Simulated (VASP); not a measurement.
# SrCa (P4/mmm) in VASP: single point with r2SCAN

Aim: the single point of SrCa with r2SCAN.

All numbers are computed with VASP 6.6.1; they aren't measurements. Logs are shortened: lines on timing, memory, paths and dates and some standing lists are left out, and cuts for length are marked.

## (1) The cell of the first run

The structure is tetragonal, space group P4/mmm (No. 123). Conventional cell: a = 4.129 Å, b = 4.129 Å, c = 5.841 Å, α = 90.00°, β = 90.00°, γ = 90.00°. Within 5.4 Å of Ca (site symmetry 4/mmm) lie 4 Ca at 4.13 Å and 8 Sr at 4.13 Å. Within 5.4 Å of Sr (site symmetry 4/mmm) lie 4 Sr at 4.13 Å and 8 Ca at 4.13 Å.

## (2) Single point, r2SCAN

Input file POSCAR:

```
SrCa
1.0
    5.8405789377      0.0000000000      0.0000000000
    0.0000000000      5.8398929439      0.0000000000
    0.0000000000      0.0000000000      5.8398929439
Ca Sr
2 2
Direct
    0.0000000000      0.0000000000      0.0000000000
    0.0000000000      0.5000000000      0.5000000000
    0.5000000000      0.0000000000      0.5000000000
    0.5000000000      0.5000000000      0.0000000000
```

Input file INCAR.step1:

```
SYSTEM = SrCa
ALGO     = Normal         ! electronic algorithm
EDIFF    = 1E-4           ! SCF threshold, eV
ENCUT    = 520            ! plane-wave cutoff, eV
GGA      = PE             ! functional
ISMEAR   = 0              ! smearing method
LASPH    = .True.         ! aspherical terms in the spheres
LCHARG   = .False.        ! write CHGCAR
LREAL    = .False.        ! projectors in reciprocal space
LWAVE    = .True.         ! write WAVECAR
NBANDS   = 28             ! bands
NELM     = 80             ! most SCF steps
PREC     = Accurate       ! precision mode
SIGMA    = 0.1            ! smearing width, eV
```

Input file INCAR.step2:

```
SYSTEM = SrCa
ALGO     = Normal         ! electronic algorithm
EDIFF    = 1E-6           ! SCF threshold, eV
ENCUT    = 520            ! plane-wave cutoff, eV
ISIF     = 2              ! what is computed and relaxed
ISMEAR   = 0              ! smearing method
ISTART   = 1            
LASPH    = .True.         ! aspherical terms in the spheres
LCHARG   = .False.        ! write CHGCAR
LMIXTAU  = .True.       
LREAL    = .False.        ! projectors in reciprocal space
LWAVE    = .False.        ! write WAVECAR
METAGGA  = R2SCAN         ! meta-GGA
NBANDS   = 28             ! bands
NELM     = 80             ! most SCF steps
PREC     = Accurate       ! precision mode
SIGMA    = 0.1            ! smearing width, eV
```

Input file KPOINTS:

```
k-points
0
Gamma
  4 4 4
  0 0 0
```

Potentials or basis: VASP PAW PBE potentials, release 64 (Ca_sv, Sr_sv).

Command:

```console
> cat potpaw_PBE.64/Ca_sv/POTCAR potpaw_PBE.64/Sr_sv/POTCAR > POTCAR
> cp INCAR.step1 INCAR
> mpirun -np 1 vasp_std > vasp.out
> cp INCAR.step2 INCAR
> mpirun -np 1 vasp_std > vasp.out
```

OUTCAR:

```text
SYSTEM = SrCa
   EDIFF = 1E-6
   ENCUT = 520
   ISIF = 2
   ISMEAR = 0
   ISTART = 1
   LASPH = .True.
   LREAL = .False.
   METAGGA = R2SCAN
   NELM = 80
   PREC = Accurate

 ion  position               nearest neighbor table
   1  0.000  0.000  0.000-   3 4.13   4 4.13   3 4.13   4 4.13   3 4.13   4 4.13   3 4.13   4 4.13

   2  0.000  0.500  0.500-   3 4.13   4 4.13   4 4.13   3 4.13   3 4.13   4 4.13   4 4.13   3 4.13

   3  0.500  0.000  0.500-   4 4.13   4 4.13   4 4.13   4 4.13   2 4.13   2 4.13   1 4.13   1 4.13
                             1 4.13   2 4.13   1 4.13   2 4.13
   4  0.500  0.500  0.000-   3 4.13   3 4.13   3 4.13   3 4.13   2 4.13   1 4.13   1 4.13   2 4.13
                             1 4.13   2 4.13   2 4.13   1 4.13

  LATTYP: Found a simple tetragonal cell.
 ALAT       =     5.8398929439
 C/A-ratio  =     1.0001174668

  Lattice vectors:

 A1 = (   0.0000000000,   5.8398929439,   0.0000000000)
 A2 = (   0.0000000000,   0.0000000000,   5.8398929439)
 A3 = (   5.8405789377,   0.0000000000,   0.0000000000)

Analysis of symmetry for initial positions (statically):
=====================================================================
 Subroutine PRICEL returns following result:

  LATTYP: Found a simple tetragonal cell.
 ALAT       =     4.1294279020
 C/A-ratio  =     1.4143796856

  Lattice vectors:

 A1 = (   0.0000000000,   2.9199464720,  -2.9199464719)
 A2 = (   0.0000000000,   2.9199464720,   2.9199464720)
 A3 = (   5.8405789377,   0.0000000000,   0.0000000000)

   2 primitive cells build up your supercell.

 Routine SETGRP: Setting up the symmetry group for a
 simple tetragonal supercell.

 Subroutine GETGRP returns: Found 16 space group operations
 (whereof 16 operations were pure point group operations)
 out of a pool of 16 trial point group operations.

The static configuration has the point symmetry D_4h.

Analysis of symmetry for dynamics (positions and initial velocities):
=====================================================================
 Subroutine PRICEL returns following result:

  LATTYP: Found a simple tetragonal cell.
 ALAT       =     4.1294279020
 C/A-ratio  =     1.4143796856

  Lattice vectors:

 A1 = (   0.0000000000,   2.9199464720,  -2.9199464719)
 A2 = (   0.0000000000,   2.9199464720,   2.9199464720)
 A3 = (   5.8405789377,   0.0000000000,   0.0000000000)

   2 primitive cells build up your supercell.

 Routine SETGRP: Setting up the symmetry group for a
 simple tetragonal supercell.

 Subroutine GETGRP returns: Found 16 space group operations
 (whereof 16 operations were pure point group operations)
 out of a pool of 16 trial point group operations.

The dynamic configuration has the point symmetry D_4h.

 Subroutine INISYM returns: Found 16 space group operations
 (whereof 16 operations are pure point group operations),
 and found     2 'primitive' translations

----------------------------------------------------------------------------------------

                                     Primitive cell

  volume of cell :      99.5946

  direct lattice vectors                    reciprocal lattice vectors
     0.000000000  2.919946472 -2.919946472     0.000000000  0.171236016 -0.171236016
     0.000000000  2.919946472  2.919946472     0.000000000  0.171236016  0.171236016
     5.840578938  0.000000000  0.000000000     0.171215904  0.000000000  0.000000000

  length of vectors
     4.129427902  4.129427902  5.840578938     0.242164296  0.242164296  0.171215904

  position of ions in fractional coordinates (direct lattice)
     0.000000000  0.000000000  0.000000000
     0.500000000  0.500000000  0.500000000

  ion indices of the primitive-cell ions
   primitive index   ion index
                 1           1
                 2           3

----------------------------------------------------------------------------------------

 KPOINTS: k-points

Automatic generation of k-mesh.
 Grid dimensions read from file:
 generate k-points for:    4    4    4

 Generating k-lattice:

  Cartesian coordinates                     Fractional coordinates (reciprocal lattice)
     0.042803976  0.000000000  0.000000000     0.250000000  0.000000000  0.000000000
     0.000000000  0.042809004  0.000000000     0.000000000  0.250000000  0.000000000
     0.000000000  0.000000000  0.042809004     0.000000000  0.000000000  0.250000000

  Length of vectors
     0.042803976  0.042809004  0.042809004

  Shift w.r.t. Gamma in fractional coordinates (k-lattice)
     0.000000000  0.000000000  0.000000000

 Subroutine IBZKPT returns following result:
 ===========================================

 Found     18 irreducible k-points:

 Following reciprocal coordinates:
            Coordinates               Weight
  0.000000  0.000000  0.000000      1.000000
  0.250000  0.000000  0.000000      2.000000
  0.500000  0.000000  0.000000      1.000000
  0.000000  0.250000  0.000000      4.000000
  0.250000  0.250000  0.000000      8.000000
  0.500000  0.250000  0.000000      4.000000
[... 10 lines left out ...]
  0.250000  0.500000  0.500000      2.000000
  0.500000  0.500000  0.500000      1.000000
   k-points           NKPTS =     18   k-points in BZ     NKDIM =     18   number of bands    NBANDS=     28
   number of dos      NEDOS =    301   number of ions     NIONS =      4
   total plane-waves  NPLWV = 110592
   dimension x,y,z NGX =    48 NGY =   48 NGZ =   48
   dimension x,y,z NGXF=    96 NGYF=   96 NGZF=   96
   ions per type =               2   2
   NGX,Y,Z   is equivalent  to a cutoff of  13.66, 13.66, 13.66 a.u.
   NGXF,Y,Z  is equivalent  to a cutoff of  27.33, 27.33, 27.33 a.u.
 SYSTEM =  SrCa
   PREC   = accura    normal or accurate (medium, high low for compatibility)
   ISTART =      1    job   : 0-new  1-cont  2-samecut
   ICHARG =      0    charge: 1-file 2-atom 10-const
   ISPIN  =      1    spin polarized calculation?
   LNONCOLLINEAR =      F non collinear calculations
   LSORBIT =      F    spin-orbit coupling
   LASPH  =      T    aspherical Exc in radial PAW
   ENCUT  =  520.0 eV  38.22 Ry    6.18 a.u.  10.86 10.86 10.86*2*pi/ulx,y,z
   NELM   =     80;   NELMIN=  2; NELMDL=  0     # of ELM steps
   EDIFF  = 0.1E-05   stopping-criterion for ELM
   LREAL  =      F    real-space projection
   EDIFFG = 0.1E-04   stopping-criterion for IOM
   NSW    =      0    number of steps for IOM
   IBRION =     -1    ionic relax: 0-MD 1-quasi-New 2-CG
   NFREE  =      0    steps in history (QN), initial steepest desc. (CG)
   ISIF   =      2    stress and relaxation
   ISYM   =      2    0-nonsym 1-usesym 2-fastsym
   POTIM  = 0.5000    time-step for ionic-motion
   TEBEG  =    0.0;   TEEND  =   0.0 temperature during run
   PSTRESS=    0.0 pullay stress
   NELECT =      40.0000    total number of electrons
   NUPDOWN=      -1.0000    fix difference up-down
   EMIN   =  10.00;   EMAX   =-10.00  energy-range for DOS
   EFERMI =   0.00;   METHOD = LEGACY
   ISMEAR =     0;   SIGMA  =   0.10  broadening in eV -4-tet -1-fermi 0-gaus
   EFERMI_NEDOS =   21; number of points for ismear=-14 and -15
   IALGO  =     38    algorithm
   IMIX   =      4    mixing-type and parameters
     AMIX     =   0.40;   BMIX     =  1.00
     AMIX_MAG =   1.60;   BMIX_MAG =  1.00
  volume/ion in A,a.u.               =      49.80       336.05
  Fermi-wavevector in a.u.,A,eV,Ry     =   0.958678  1.811639 12.504628  0.919064
  Thomas-Fermi vector in A             =   2.087807
   LORBIT       =      0    0 simple, 1 ext, 2 COOP (PROOUT), +10 PAW based schemes
   METAGGA = R2SCAN    functional components
   LHFCALC =     F    Hartree Fock is set to
   AEXX    =    0.0000 exact exchange contribution
   IVDW    =     0    specifies the selected vdW correction
   LEPSILON=     F    determine dielectric tensor
   LRPA    =     F    only Hartree local field effects (RPA)
 non-spin polarized calculation
 Gauss-broadening in eV      SIGMA  =   0.10
  energy-cutoff  :      520.00
  volume of cell :      199.19
 maximum number of plane-waves:      5400
 NGX is ok and might be reduce to    48
   NGX = 21   NGY = 21   NGZ = 21

 number of electron      40.0000003 magnetization

 Free energy of the ion-electron system (eV)
  ---------------------------------------------------
  ext. energy  EPLUGINS =         0.00000000
  ---------------------------------------------------
  free energy    TOTEN  =       -44.23094559 eV

  energy without entropy =      -44.19644444  energy(sigma->0) =      -44.21369501

 E-fermi :   1.6154     XC(G=0):  -7.9062

 val. band max:        1.6052543693   @ k =   0.5000   0.0000   0.0000
 cond. band min:       1.6175753763   @ k =   0.5000   0.2500   0.2500
 fundamental gap:      0.0123210070
 Fermi energy:         1.6154280077

 k-point     1 :       0.0000    0.0000    0.0000
  band No.  band energies     occupation
      1     -42.4397      2.00000
      2     -42.4352      2.00000
      3     -36.1692      2.00000
      4     -36.1537      2.00000
      5     -22.5433      2.00000
      6     -22.5433      2.00000
[... 20 lines left out ...]
     27       4.2596      0.00000
     28       4.2606      0.00000

 k-point     2 :       0.2500    0.0000    0.0000
  band No.  band energies     occupation
      1     -42.4397      2.00000
      2     -42.4352      2.00000
      3     -36.1692      2.00000
      4     -36.1536      2.00000
      5     -22.5432      2.00000
      6     -22.5432      2.00000
[... 20 lines left out ...]
     27       3.8963      0.00000
     28       4.3896      0.00000

 k-point     3 :       0.5000    0.0000    0.0000
  band No.  band energies     occupation
      1     -42.4397      2.00000
      2     -42.4352      2.00000
      3     -36.1692      2.00000
      4     -36.1536      2.00000
      5     -22.5431      2.00000
      6     -22.5431      2.00000
[... 430 lines left out ...]
      3     -36.1613      2.00000
      4     -36.1613      2.00000
      5     -22.5480      2.00000
      6     -22.5480      2.00000
[... 20 lines left out ...]
     27       3.9261      0.00000
     28       3.9261      0.00000

 k-point    18 :       0.5000    0.5000    0.5000
  band No.  band energies     occupation
      1     -42.4374      2.00000
      2     -42.4374      2.00000
      3     -36.1613      2.00000
      4     -36.1613      2.00000
      5     -22.5482      2.00000
      6     -22.5482      2.00000
[... 20 lines left out ...]
     27       4.1070      0.00000
     28       4.1212      0.00000

------------------------ aborting loop because EDIFF is reached ----------------------------------------

  FORCE on cell =-STRESS in cart. coord.  units (eV):
  Direction    XX          YY          ZZ          XY          YZ          ZX
  --------------------------------------------------------------------------------------
  -------------------------------------------------------------------------------------
  Total        0.1125862      0.1073265      0.1073265      0.0000000      0.0000000      0.0000000
  in kB        0.9055868      0.8632808      0.8632808      0.0000000      0.0000000      0.0000000
  external PRESSURE =       0.8773828 kB  Pullay stress =       0.0000000 kB

 VOLUME and BASIS-vectors are now :
 -----------------------------------------------------------------------------
  energy-cutoff  :      520.00
  volume of cell :      199.19
      direct lattice vectors                 reciprocal lattice vectors
     5.840578938  0.000000000  0.000000000     0.171215904  0.000000000  0.000000000
     0.000000000  5.839892944  0.000000000     0.000000000  0.171236016  0.000000000
     0.000000000  0.000000000  5.839892944     0.000000000  0.000000000  0.171236016

 POSITION                                       TOTAL-FORCE (eV/Angst)
 -----------------------------------------------------------------------------------
      0.00000      0.00000      0.00000         0.000000      0.000000      0.000000
      0.00000      2.91995      2.91995         0.000000      0.000000      0.000000
      2.92029      0.00000      2.91995         0.000000      0.000000      0.000000
      2.92029      2.91995      0.00000         0.000000      0.000000      0.000000
 -----------------------------------------------------------------------------------
    total drift:                                0.000000      0.000000     -0.000000

  FREE ENERGIE OF THE ION-ELECTRON SYSTEM (eV)
  ---------------------------------------------------
  free  energy   TOTEN  =       -44.2309455901 eV

  energy  without entropy=      -44.1964444354  energy(sigma->0) =      -44.21369501
```

Wall time 5.5 min (1 thread of Intel Xeon Platinum 8259CL at 2.50GHz (Skylake/Cascade Lake), shared host); peak memory 0.41 GiB.

Results:

```yaml
Free_energy: -44.2309 eV
Pressure: 0.1 GPa
Band_gap_on_the_k_mesh: zero (bands 20 and 21 overlap by 0.70 eV)
```

Caveat: the PAW data sets were made with another functional, which shifts forces and pressure a little.
